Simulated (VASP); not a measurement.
Computed with PBE GGA with D3 dispersion (Becke-Johnson damping), VASP's PBE PAW potentials (set 64) (plane waves; VASP 6.6.1).

Input for VASP

File POSCAR:
```
MoTe2 on Pt
1
    7.0400000000     0.0000000000     0.0000000000
   -3.5200000000     6.0968190000     0.0000000000
    0.0000000000     0.0000000000    28.2913190000
Pt Te Mo
28 8 4
Direct
  1.0000000000   0.0000000000   0.2574440224
  0.1909382597   0.2384703844   0.3430737258
  0.2396749747   0.0473176216   0.4266770537
  1.0000000000   0.0000000000   0.5076565072
  0.1429554597   0.4286973373   0.2581982637
  0.3333330000   0.6666670000   0.3442899687
  0.3808462055   0.4751305764   0.4287259630
  0.1448677907   0.4294185545   0.5144572814
  0.2857418777   0.8570445403   0.2581982637
  0.4763099722   0.0957249812   0.3449374535
  0.5248694236   0.9057156291   0.4287259630
  0.2845507638   0.8551322093   0.5144572814
  0.4286278072   0.2863303238   0.2595860010
  0.6194150091   0.5236900278   0.3449374535
  0.6666670000   0.3333330000   0.4329500045
  0.4263162952   0.2820480001   0.5162353786
  0.5713026627   0.7142581223   0.2581982637
  0.7615296156   0.9524678752   0.3430737258
  0.8076426469   0.7603250253   0.4266770537
  0.5705814455   0.7154492362   0.5144572814
  0.7136696762   0.1422974834   0.2595860010
  0.9042750188   0.3805849909   0.3449374535
  0.9526823784   0.1923573531   0.4266770537
  0.7179519999   0.1442682951   0.5162353786
  0.8577025166   0.5713721928   0.2595860010
  0.0475321248   0.8090617403   0.3430737258
  0.0942843709   0.6191537945   0.4287259630
  0.8557317049   0.5736837048   0.5162353786
  0.3333330000   0.6666670000   0.7328631925
  0.3333330000   0.6666670000   0.6017144591
  0.3337248572   0.1675604922   0.7318741298
  0.3360969266   0.1694804993   0.6056018585
  0.8338346349   0.6662751428   0.7318741298
  0.8333825727   0.6639030734   0.6056018585
  0.8324395078   0.1661653651   0.7318741298
  0.8305195007   0.1666174273   0.6056018585
  0.4981213789   0.5022629110   0.6682186662
  0.4977370890   0.9958584679   0.6682186662
  0.0041415321   0.5018786211   0.6682186662
  1.0000000000   0.0000000000   0.6679285202
```

**INCAR**
```
IBRION = 2
ISMEAR = 1   # Methfessel-Paxton
ALGO = Normal
EDIFF = 1E-5   # SCF stop (eV)
NELM = 100
IDIPOL = 3
LMAXMIX = 6   # l cut-off of mixed one-centre charges
EDIFFG = -0.03   # ionic stop
LDIPOL = .TRUE.
SYMPREC = 1E-4
DIPOL = 0.5 0.5 0.5
NSW = 120
LCHARG = .FALSE.
SYSTEM = MoTe2 on Pt
ENCUT = 350   # plane-wave cut-off (eV)
IVDW = 12
NELMIN = 4
LASPH = .TRUE.
PREC = Normal
LWAVE = .TRUE.
LREAL = Auto
ISIF = 2   # forces and stress, cell fixed
GGA = PE   # PBE
SIGMA = 0.1   # width (eV)
```

KPOINTS:
```
kpoints
0
G
4 4 1
0 0 0
```

POTCAR, in this order: Pt Te Mo (PBE.64 set). Program: vasp_std.

What VASP printed:

OSZICAR:
```
...
DAV:   7    -0.235160168616E+03    0.42135E-03   -0.66222E-04  2048   0.103E-01    0.582E-02
DAV:   8    -0.235160193476E+03   -0.24861E-04   -0.18493E-04  1896   0.450E-02    0.646E-02
DAV:   9    -0.235160189628E+03    0.38480E-05   -0.18446E-05  1080   0.181E-02
   4 F= -.26039104E+03 E0= -.26038835E+03  d E =-.405430E-02
       N       E                     dE             d eps       ncg     rms          rms(c)
DAV:   1    -0.235165189924E+03   -0.49964E-02   -0.10833E+00  1688   0.182E+00    0.297E-01
DAV:   2    -0.235196012992E+03   -0.30823E-01   -0.46558E-02  2040   0.101E+00    0.174E+00
DAV:   3    -0.235166599958E+03    0.29413E-01   -0.26643E-02  2008   0.824E-01    0.285E-01
DAV:   4    -0.235166828259E+03   -0.22830E-03   -0.28821E-03  2096   0.213E-01    0.300E-01
DAV:   5    -0.235167037215E+03   -0.20896E-03   -0.18865E-03  2064   0.221E-01    0.278E-01
DAV:   6    -0.235166465657E+03    0.57156E-03   -0.68633E-04  2032   0.141E-01    0.177E-01
DAV:   7    -0.235166332352E+03    0.13330E-03   -0.26142E-04  1912   0.610E-02    0.110E-01
DAV:   8    -0.235166301047E+03    0.31305E-04   -0.12437E-04  1920   0.428E-02    0.721E-02
DAV:   9    -0.235166260646E+03    0.40401E-04   -0.58272E-05  1576   0.352E-02    0.259E-02
DAV:  10    -0.235166258031E+03    0.26153E-05   -0.14629E-05  1048   0.154E-02
   5 F= -.26039228E+03 E0= -.26038978E+03  d E =-.529175E-02
       N       E                     dE             d eps       ncg     rms          rms(c)
DAV:   1    -0.235161744714E+03    0.45159E-02   -0.14482E+00  1688   0.210E+00    0.251E-01
DAV:   2    -0.235166329732E+03   -0.45850E-02   -0.22132E-02  1888   0.457E-01    0.609E-01
DAV:   3    -0.235165640818E+03    0.68891E-03   -0.11810E-02  2005   0.524E-01    0.472E-01
DAV:   4    -0.235164115360E+03    0.15255E-02   -0.60029E-03  2040   0.401E-01    0.312E-01
DAV:   5    -0.235163378191E+03    0.73717E-03   -0.91534E-04  1901   0.119E-01    0.158E-01
DAV:   6    -0.235163232153E+03    0.14604E-03   -0.32323E-04  2008   0.764E-02    0.602E-02
DAV:   7    -0.235163324806E+03   -0.92653E-04   -0.29711E-04  2016   0.827E-02    0.104E-01
DAV:   8    -0.235163236370E+03    0.88437E-04   -0.15960E-04  1824   0.751E-02    0.379E-02
DAV:   9    -0.235163234074E+03    0.22958E-05   -0.34491E-05  1312   0.330E-02
   6 F= -.26039487E+03 E0= -.26039235E+03  d E =-.259053E-02
       N       E                     dE             d eps       ncg     rms          rms(c)
DAV:   1    -0.235158603980E+03    0.46324E-02   -0.86778E-01  1688   0.163E+00    0.198E-01
DAV:   2    -0.235160279206E+03   -0.16752E-02   -0.12442E-02  1872   0.299E-01    0.310E-01
DAV:   3    -0.235162675562E+03   -0.23964E-02   -0.68823E-03  2101   0.410E-01    0.544E-01
DAV:   4    -0.235160173149E+03    0.25024E-02   -0.62411E-03  2141   0.418E-01    0.265E-01
DAV:   5    -0.235159605233E+03    0.56792E-03   -0.66518E-04  1941   0.119E-01    0.116E-01
DAV:   6    -0.235159735294E+03   -0.13006E-03   -0.37275E-04  2040   0.885E-02    0.142E-01
DAV:   7    -0.235159529431E+03    0.20586E-03   -0.21269E-04  2040   0.818E-02    0.335E-02
DAV:   8    -0.235159543275E+03   -0.13844E-04   -0.48702E-05  1581   0.230E-02    0.391E-02
DAV:   9    -0.235159538234E+03    0.50408E-05   -0.11064E-05   976   0.142E-02
   7 F= -.26039553E+03 E0= -.26039299E+03  d E =-.324663E-02
       N       E                     dE             d eps       ncg     rms          rms(c)
DAV:   1    -0.235155926088E+03    0.36172E-02   -0.11760E+00  1688   0.190E+00    0.269E-01
DAV:   2    -0.235157711054E+03   -0.17850E-02   -0.17631E-02  1872   0.335E-01    0.275E-01
DAV:   3    -0.235161036221E+03   -0.33252E-02   -0.61930E-03  2013   0.378E-01    0.625E-01
DAV:   4    -0.235160202274E+03    0.83395E-03   -0.14039E-02  2157   0.593E-01    0.535E-01
DAV:   5    -0.235157400973E+03    0.28013E-02   -0.31044E-03  2232   0.317E-01    0.171E-01
DAV:   6    -0.235157362152E+03    0.38822E-04   -0.56725E-04  2040   0.129E-01    0.135E-01
DAV:   7    -0.235157210952E+03    0.15120E-03   -0.41450E-04  1984   0.938E-02    0.399E-02
DAV:   8    -0.235157220280E+03   -0.93285E-05   -0.10059E-04  1832   0.299E-02    0.304E-02
DAV:   9    -0.235157225095E+03   -0.48142E-05   -0.18813E-05  1040   0.233E-02
   8 F= -.26039726E+03 E0= -.26039481E+03  d E =-.173411E-02
       N       E                     dE             d eps       ncg     rms          rms(c)
DAV:   1    -0.235155364725E+03    0.18556E-02   -0.21440E-01  1694   0.812E-01    0.118E-01
DAV:   2    -0.235156170862E+03   -0.80614E-03   -0.35662E-03  1904   0.189E-01    0.240E-01
DAV:   3    -0.235156873388E+03   -0.70253E-03   -0.38300E-03  2061   0.309E-01    0.367E-01
DAV:   4    -0.235155643658E+03    0.12297E-02   -0.10066E-03  2064   0.160E-01    0.818E-02
DAV:   5    -0.235155629380E+03    0.14277E-04   -0.14294E-04  1904   0.467E-02    0.713E-02
DAV:   6    -0.235155671997E+03   -0.42616E-04   -0.88914E-05  1768   0.498E-02    0.768E-02
DAV:   7    -0.235155608455E+03    0.63541E-04   -0.84794E-05  1568   0.549E-02    0.310E-02
DAV:   8    -0.235155611744E+03   -0.32888E-05   -0.15530E-05  1016   0.182E-02
   9 F= -.26039738E+03 E0= -.26039495E+03  d E =-.185247E-02
       N       E                     dE             d eps       ncg     rms          rms(c)
DAV:   1    -0.235152982216E+03    0.26262E-02   -0.94700E-01  1688   0.170E+00    0.170E-01
DAV:   2    -0.235154333114E+03   -0.13509E-02   -0.12893E-02  1861   0.288E-01    0.208E-01
DAV:   3    -0.235157065908E+03   -0.27328E-02   -0.53062E-03  2101   0.353E-01    0.585E-01
DAV:   4    -0.235154051388E+03    0.30145E-02   -0.24090E-03  2040   0.249E-01    0.146E-01
DAV:   5    -0.235154305904E+03   -0.25452E-03   -0.45950E-04  1976   0.107E-01    0.199E-01
DAV:   6    -0.235153973373E+03    0.33253E-03   -0.51295E-04  2056   0.125E-01    0.105E-01
DAV:   7    -0.235153916317E+03    0.57056E-04   -0.27070E-04  1885   0.545E-02    0.332E-02
DAV:   8    -0.235153914409E+03    0.19077E-05   -0.32028E-05  1224   0.187E-02
  10 F= -.26039821E+03 E0= -.26039576E+03  d E =-.829550E-03
       N       E                     dE             d eps       ncg     rms          rms(c)
DAV:   1    -0.235152755744E+03    0.11606E-02   -0.16377E-01  1694   0.709E-01    0.766E-02
DAV:   2    -0.235153072879E+03   -0.31713E-03   -0.23622E-03  1885   0.128E-01    0.126E-01
DAV:   3    -0.235153790779E+03   -0.71790E-03   -0.16512E-03  2165   0.201E-01    0.303E-01
DAV:   4    -0.235152960465E+03    0.83031E-03   -0.68674E-04  2016   0.137E-01    0.789E-02
DAV:   5    -0.235153024152E+03   -0.63687E-04   -0.12097E-04  1936   0.605E-02    0.969E-02
DAV:   6    -0.235152941206E+03    0.82946E-04   -0.96641E-05  1712   0.516E-02    0.483E-02
DAV:   7    -0.235152930893E+03    0.10313E-04   -0.50709E-05  1640   0.222E-02    0.153E-02
DAV:   8    -0.235152929846E+03    0.10469E-05   -0.65551E-06   973   0.932E-03
  11 F= -.26039828E+03 E0= -.26039582E+03  d E =-.897746E-03
       N       E                     dE             d eps       ncg     rms          rms(c)
DAV:   1    -0.235151274606E+03    0.16563E-02   -0.53051E-01  1688   0.127E+00    0.190E-01
DAV:   2    -0.235152776792E+03   -0.15022E-02   -0.83505E-03  1888   0.270E-01    0.305E-01
DAV:   3    -0.235157532722E+03   -0.47559E-02   -0.11981E-02  2205   0.545E-01    0.753E-01
DAV:   4    -0.235151936198E+03    0.55965E-02   -0.50326E-03  2301   0.359E-01    0.117E-01
DAV:   5    -0.235151882172E+03    0.54026E-04   -0.36369E-04  2080   0.859E-02    0.805E-02
DAV:   6    -0.235151990619E+03   -0.10845E-03   -0.32223E-04  2032   0.948E-02    0.121E-01
DAV:   7    -0.235151876367E+03    0.11425E-03   -0.11621E-04  1920   0.571E-02    0.599E-02
DAV:   8    -0.235151863888E+03    0.12479E-04   -0.54271E-05  1592   0.273E-02    0.333E-02
DAV:   9    -0.235151858180E+03    0.57075E-05   -0.16598E-05  1032   0.177E-02
  12 F= -.26039897E+03 E0= -.26039652E+03  d E =-.696242E-03
```

File OUTCAR:
```
------------------------ aborting loop because EDIFF is reached ----------------------------------------
 Edisp (eV)  -25.24711
  FORCE on cell =-STRESS in cart. coord.  units (eV):
  Direction    XX          YY          ZZ          XY          YZ          ZX
  --------------------------------------------------------------------------------------
  Total      31.56493    31.56493    -3.13640     0.00001     0.00000     0.00000
  in kB      41.64724    41.64724    -4.13821     0.00002     0.00000     0.00000
  external pressure =       26.39 kB  Pullay stress =        0.00 kB
  volume of cell :     1214.31
      direct lattice vectors                 reciprocal lattice vectors
     7.040000000  0.000000000  0.000000000     0.142045455  0.082009979  0.000000000
    -3.520000000  6.096819000  0.000000000     0.000000000  0.164019959  0.000000000
     0.000000000  0.000000000 28.291319000     0.000000000  0.000000000  0.035346532
 POSITION                                       TOTAL-FORCE (eV/Angst)
 -----------------------------------------------------------------------------------
      0.00000      0.00000      7.25356        -0.000000     -0.000000     -0.029857
      0.50241      1.45188      9.70345         0.005899      0.001934     -0.005381
      1.52167      0.28665     12.06193         0.001495     -0.002868     -0.007024
      0.00000      0.00000     14.34562        -0.000000     -0.000000      0.022825
     -0.50178      2.61368      7.31294         0.001062      0.000154      0.008778
     -0.00000      4.06455      9.75298        -0.000000      0.000000      0.007814
      1.00731      2.89701     12.13873        -0.000780      0.002006      0.003670
     -0.48936      2.61616     14.56031         0.003999     -0.003844      0.026805
     -1.00560      5.22453      7.31294        -0.000398     -0.000997      0.008778
      3.01813      0.58098      9.76567        -0.000322     -0.000871      0.000610
      0.50747      5.52067     12.13873        -0.001347     -0.001679      0.003670
     -1.00966      5.21254     14.56031        -0.005329     -0.001542      0.026805
      2.00771      1.74632      7.37665         0.000526     -0.003194     -0.009666
      2.51408      3.19255      9.76567        -0.000594      0.000714      0.000610
      3.52000      2.03227     12.22779        -0.000000     -0.000000     -0.020880
      2.00795      1.72104     14.58512        -0.005142     -0.004475      0.018044
      1.50738      4.35543      7.31294        -0.000665      0.000843      0.008778
      2.01143      5.80598      9.70345        -0.004625      0.004141     -0.005381
      3.00741      4.63569     12.06193        -0.003231      0.000140     -0.007024
      1.49902      4.36494     14.56031         0.001329      0.005386      0.026805
      4.52379      0.86556      7.37665         0.002503      0.002052     -0.009666
      5.02779      2.32329      9.76567         0.000915      0.000157      0.000610
      6.03092      1.17448     12.06193         0.001737      0.002729     -0.007024
      4.54556      0.87842     14.58512         0.006447     -0.002216      0.018044
      4.02851      3.48493      7.37665        -0.003029      0.001141     -0.009666
     -2.51384      4.93578      9.70345        -0.001274     -0.006076     -0.005381
     -1.51477      3.77596     12.13873         0.002127     -0.000327      0.003670
      4.00649      3.49737     14.58512        -0.001304      0.006691      0.018044
     -0.00000      4.06455     20.71846        -0.000000     -0.000000     -0.010531
     -0.00000      4.06455     17.03843        -0.000000     -0.000000     -0.008183
      1.75554      1.01557     20.70330        -0.002143     -0.000882     -0.006100
      1.77120      1.03187     17.12545         0.000012     -0.000316     -0.004721
      3.52173      4.06869     20.70330         0.000308      0.002297     -0.006100
      3.52802      4.04698     17.12545        -0.000279      0.000148     -0.004721
      5.28272      1.01256     20.70330         0.001835     -0.001415     -0.006100
      5.26077      1.01798     17.12545         0.000268      0.000168     -0.004721
      1.74754      3.05631     18.90502        -0.009613     -0.001239     -0.010099
     -0.00062      6.08208     18.90502         0.005879     -0.007706     -0.010099
     -1.74692      3.05525     18.90502         0.003734      0.008944     -0.010099
      0.00000      0.00000     18.88815        -0.000000     -0.000000     -0.005932
 -----------------------------------------------------------------------------------
    total drift:                                0.007995     -0.004612      0.073394
  FREE ENERGIE OF THE ION-ELECTRON SYSTEM (eV)
  ---------------------------------------------------
  free  energy   TOTEN  =      -260.3989715883 eV

  energy  without entropy=     -260.3916242219  energy(sigma->0) =     -260.39652247

 reached required accuracy - stopping structural energy minimisation
```
(Selected blocks of OUTCAR.)

### CONTCAR
```
MoTe2 on Pt
   1.00000000000000
     7.0400000000000000    0.0000000000000000    0.0000000000000000
    -3.5200000000000000    6.0968190000000000    0.0000000000000000
     0.0000000000000000    0.0000000000000000   28.2913190000000014
  Pt              Te              Mo
    28     8     4
Direct
     0.0000000000000000    0.0000000000000000    0.2563880823017129
     0.1904342279871057    0.2381369374314470    0.3429832116265883
     0.2396535548823862    0.0470157524523738    0.4263473719215137
     0.0000000000000000    0.0000000000000000    0.5070678229529394
     0.1430725764045360    0.4286958787471585    0.2584869060947612
     0.3333330000000032    0.6666669999999968    0.3447340858777270
     0.3806668394091464    0.4751667055413033    0.4290620891499937
     0.1450400769599940    0.4291025028789225    0.5146565722212751
     0.2856233024426172    0.8569274235954641    0.2584869060947612
     0.4763578241424467    0.0952919223595445    0.3451824879778013
     0.5248332944586966    0.9055001338678431    0.4290620891499937
     0.2840624259189213    0.8549599230400060    0.5146565722212751
     0.4284013000343276    0.2864314984537309    0.2607388428373912
     0.6189340983170998    0.5236421758575535    0.3451824879778013
     0.6666669999999968    0.3333330000000032    0.4322097998193103
     0.4263622521922307    0.2822841626065629    0.5155333806198291
     0.5713041212528415    0.7143766975573826    0.2584869060947612
     0.7618630625685531    0.9522972904556644    0.3429832116265883
     0.8073621975699876    0.7603464451176140    0.4263473719215137
     0.5708974971210774    0.7159375740810785    0.5146565722212751
     0.7135685015462692    0.1419698015805967    0.2607388428373912
     0.9047080776404555    0.3810659016829003    0.3451824879778013
     0.9529842475476261    0.1926378024300124    0.4263473719215137
     0.7177158373934369    0.1440780895856607    0.5155333806198291
     0.8580301984194033    0.5715986999656723    0.2607388428373912
     0.0477027095443359    0.8095657720128944    0.3429832116265883
     0.0944998661321570    0.6193331605908537    0.4290620891499937
     0.8559219104143392    0.5736377478077692    0.5155333806198291
     0.3333330000000032    0.6666669999999968    0.7323256566889376
     0.3333330000000032    0.6666669999999968    0.6022495421147869
     0.3326533993899697    0.1665735444327370    0.7317899668659289
     0.3362151115938347    0.1692472993834068    0.6053252123555635
     0.8339191449427610    0.6673466006100304    0.7317899668659289
     0.8330311877895746    0.6637848884061653    0.6053252123555635
     0.8334264555672630    0.1660808550572390    0.7317899668659289
     0.8307527006165931    0.1669688122104253    0.6053252123555635
     0.4988783921438437    0.5012965525768722    0.6682267972300259
     0.4987034474231279    0.9975818395669717    0.6682267972300259
     0.0024181604330284    0.5011216078561562    0.6682267972300259
     0.0000000000000000    0.0000000000000000    0.6676304937425517
```

**OUTCAR**
```
 val. band max:        3.6131818726   @ k =   0.0000   0.0000   0.0000

 cond. band min:       3.6265165444   @ k =   0.5000   0.0000   0.0000


 Fermi energy:         3.6214964021

 k-point     1 :       0.0000    0.0000    0.0000
  band No.  band energies     occupation
      1      -9.9764      2.00000
      2      -8.9464      2.00000
      3      -8.1034      2.00000
      4      -8.1034      2.00000
      5      -8.0377      2.00000
      6      -7.4020      2.00000
      7      -7.4000      2.00000
      8      -7.4000      2.00000
      9      -6.3433      2.00000
     10      -5.2866      2.00000
     11      -4.4275      2.00000
     12      -4.1045      2.00000
     13      -3.0611      2.00000
     14      -3.0326      2.00000
     15      -3.0325      2.00000
     16      -2.9854      2.00000
     17      -2.9854      2.00000
     18      -2.9546      2.00000
     19      -2.8796      2.00000
     20      -2.8796      2.00000
     21      -2.8658      2.00000
     22      -2.7501      2.00000
     23      -2.7096      2.00000
     24      -2.7096      2.00000
     25      -2.6726      2.00000
     26      -2.6726      2.00000
     27      -2.6635      2.00000
     28      -2.5321      2.00000
     29      -2.4484      2.00000
     30      -2.4484      2.00000
     31      -2.3827      2.00000
     32      -2.3389      2.00000
     33      -2.3029      2.00000
     34      -2.3029      2.00000
     35      -2.2631      2.00000
     36      -2.2630      2.00000
     37      -2.2630      2.00000
     38      -2.1912      2.00000
     39      -2.1867      2.00000
     40      -2.1867      2.00000
     41      -2.0672      2.00000
     42      -2.0402      2.00000
     43      -2.0402      2.00000
     44      -1.9711      2.00000
     45      -1.9458      2.00000
     46      -1.9458      2.00000
     47      -1.9014      2.00000
     48      -1.8638      2.00000
     49      -1.8638      2.00000
     50      -1.6308      2.00000
     51      -1.5937      2.00000
...
```

Unless said otherwise, spin-orbit coupling is left out, though it shifts the bands of the heavy elements here.

The cell is a stack of two materials on one in-plane lattice, held fixed. The Pt slab is compressed in-plane to fit MoTe2: its in-plane neighbours are about 2.66 Å apart, clearly closer than in bulk Pt. The large in-plane stress comes mostly from this, and the energy and levels are those of strained Pt. The stack is a metal: the "val. band max" and "cond. band min" lines only give the mesh levels next to the Fermi energy, not a gap.
